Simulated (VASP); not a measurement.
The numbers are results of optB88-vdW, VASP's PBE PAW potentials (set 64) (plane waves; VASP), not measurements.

A VASP calculation is set up with these files.

**POSCAR**
```
Ir
1
    0.0000000000     1.9482140000     1.8797850000
    1.9601750000     0.0000000000     1.8797850000
    1.9601750000     1.9482140000     0.0000000000
Ir
1
Direct
  0.0000000000   0.0000000000   0.0000000000
```

### KPOINTS
```
Automatic mesh
0
Gamma
15 15 15
0 0 0
```

INCAR:
```
AGGAC = 0.0
ALGO = Normal
EDIFF = 1E-6
ENCUT = 400
GGA = BO
ISIF = 2
ISMEAR = 1
LASPH = T
LCHARG = F
LMAXMIX = 6
LREAL = F
LUSE_VDW = T
LWAVE = F
NELM = 100
PARAM1 = 0.1833333333
PARAM2 = 0.22
PREC = Accurate
SIGMA = 0.1
SYSTEM = Ir
```

POTCAR, in this order: Ir (PBE.64 set). Program: vasp_std.

Unless said otherwise, spin-orbit coupling is left out, though it shifts the bands of the heavy elements here.

### Question
Estimate the energy per atom (σ→0), pressure, band gap (on the k-mesh).

### Answer

```yaml
energy per atom (σ→0): -6.158 eV/atom
band gap (on the k-mesh): none (metal, semimetal or under 0.01 eV)
pressure: 7.95 GPa
```

OSZICAR:
```
...
DAV:   5    -0.666056643236E+01   -0.15731E-04   -0.15730E-04 12264   0.661E-02    0.141E+01
DAV:   6    -0.624083868500E+01    0.41973E+00   -0.89486E-01  9744   0.129E+01    0.591E+00
DAV:   7    -0.616391962673E+01    0.76919E-01   -0.26843E-01 10968   0.661E+00    0.154E+00
DAV:   8    -0.615826245784E+01    0.56572E-02   -0.29740E-03  9384   0.857E-01    0.270E-01
DAV:   9    -0.615802316545E+01    0.23929E-03   -0.34984E-04 11344   0.293E-01    0.146E-02
DAV:  10    -0.615803138629E+01   -0.82208E-05   -0.58845E-06 10008   0.271E-02    0.348E-03
DAV:  11    -0.615803127322E+01    0.11308E-06   -0.64849E-08  6504   0.344E-03
   1 F= -.61580313E+01 E0= -.61579685E+01  d E =-.188466E-03
```

The crystal is fcc Ir with its cell strained to face-centred orthorhombic (Fmmm). The cell was not relaxed at this level. The run is one of a series of settings (AGGAC = 0.0, GGA = BO, LUSE_VDW = .TRUE., PARAM1 = 0.1833333333, PARAM2 = 0.22 against the base run), some of them coarse on purpose.
